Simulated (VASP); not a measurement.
These are PBE GGA, VASP's PBE PAW potentials (set 64) (plane waves; VASP) values and carry that method's errors.

The input files of a VASP run:

### KPOINTS
```
Automatic mesh
0
Gamma
9 9 9
0 0 0
```

### INCAR
```
! general
SYSTEM   =  NaBr
PREC     =  Normal
ENCUT    =  400
LREAL    =  .FALSE.
LASPH    =  .TRUE.

! electronic loop
EDIFF    =  1E-5
NELM     =  100
NELMIN   =  4
ALGO     =  Fast
LMAXMIX  =  4

! smearing
ISMEAR   =  0
SIGMA    =  0.05

! functional
GGA      =  PE

! ions
IBRION   =  2
NSW      =  20
ISIF     =  2
EDIFFG   =  -0.03

! output
LWAVE    =  .FALSE.
LCHARG   =  .FALSE.
```

### POSCAR
```
NaBr
1.0
  0.0000000000   3.0142552964   3.0142552964
  3.0142552964   0.0000000000   3.0142552964
  3.0142552964   3.0142552964   0.0000000000
Na Br
1 1
Cartesian
  0.0000000000   0.0000000000   0.0000000000
  3.0142552964   3.0142552964   3.0142552964
```

POTCAR, in this order: Na_pv Br (PBE.64 set). Program: vasp_std.

### Question
What will the output report for the number of irreducible k-points (NKPTS), largest plane-wave count, number of space-group operations, FFT grid (NGX, NGY, NGZ)?

### Answer

```json
{
  "number of irreducible k-points (NKPTS)": "35",
  "largest_plane_wave_count": "1018",
  "number_of_space_group_operations": "48",
  "FFT grid (NGX, NGY, NGZ)": "24 × 24 × 24"
}
```

The compound is NaBr in the rock salt structure. It was relaxed first.
